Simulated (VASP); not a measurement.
Data:

```yaml
crystal:
  lattice:
    - [0.00000, 4.22750, 4.22750]
    - [4.22750, 0.00000, 4.22750]
    - [4.22750, 4.22750, 0.00000]
  atoms:
    - { symbol: K, position: [0.50000, 0.50000, 0.50000] }
    - { symbol: K, position: [0.75000, 0.75000, 0.75000] }
    - { symbol: K, position: [0.25000, 0.25000, 0.25000] }
    - { symbol: Sb, position: [0.00000, 0.00000, 0.00000] }
```

Method: r2SCAN meta-GGA, VASP's PBE PAW potentials (set 64) (plane waves; VASP). Run with 400 eV cut-off, 5×5×5 Γ-centred mesh, tetrahedra with Blöchl corrections, potentials K_sv Sb.

Unless said otherwise, spin-orbit coupling is left out, though it shifts the bands of the heavy elements here.

### Question
Give the energies of bands 14 to 19 at the high-symmetry points, in eV from the valence-band maximum.

### Answer

```csv
band,Γ,X,U,L,W
14,0.00,-1.03,-0.82,-1.17,-0.63
15,0.00,-0.06,-0.53,-0.10,-0.63
16,0.00,-0.06,-0.08,-0.10,-0.25
17,1.33,1.96,2.35,3.02,2.42
18,3.23,2.58,3.26,3.89,3.81
19,3.23,4.99,4.57,3.89,3.81
```

The gap is direct, 1.33 eV, from the valence maximum at Γ to the conduction minimum at Γ.

The structure comes from a computed database's K3Sb entry (Fm-3m); how it stands against other phases isn't given here. The cell was not relaxed at this level.
